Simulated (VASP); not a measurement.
Consider the following.

```
BaRh2
1.0
    0.00000     3.95741     3.95741
    3.95741     0.00000     3.95741
    3.95741     3.95741     0.00000
Ba Rh
2 4
Direct
  0.50000   0.50000   0.50000
  0.75000   0.75000   0.75000
  0.12500   0.12500   0.62500
  0.12500   0.62500   0.12500
  0.12500   0.12500   0.12500
  0.62500   0.12500   0.12500
```

Method: PBEsol GGA, VASP's PBE PAW potentials (set 64) (plane waves; VASP 6.6.1). Settings: 300 eV cut-off, 5×5×5 Γ-centred mesh, Fermi-Dirac smearing of 0.14 eV, potentials Ba_sv Rh_pv.

At this cut-off the stress carries a Pulay error, which pulls relaxed volumes low. Energy and stress use the plane-wave basis of the starting cell. The run has a spin-polarised start.

Question: The ions, cell shape and volume are relaxed. Which structure does the run end with?

Answer: 
```
BaRh2
1.0
    0.00000     3.90384     3.90384
    3.90384     0.00000     3.90384
    3.90384     3.90384     0.00000
Ba Rh
2 4
Direct
  0.50000   0.50000   0.50000
  0.75000   0.75000   0.75000
  0.12500   0.12500   0.62500
  0.12500   0.62500   0.12500
  0.12500   0.12500   0.12500
  0.62500   0.12500   0.12500
```
Space group Fd-3m (227), at a tolerance of 0.03 Å. The cell ends with 0.00 μB, on the sites 0.00 0.00 0.00 0.00 0.00 0.00 μB.

Question: How do energy and volume change from the first to the last step?

Answer: The energy (σ→0) changes by -12.4 meV/atom and the volume by -4.0 %, in 3 ionic steps.

The structure comes from a computed database's BaRh2 entry; how it stands against other phases isn't given here. This run relaxes it. Symmetry was kept, so distortions that lower it aren't found. The run is one of a series of settings (EDIFFG = -0.01, IBRION = 2, ISIF = 3, NSW = 50 against the base run), some of them coarse on purpose.
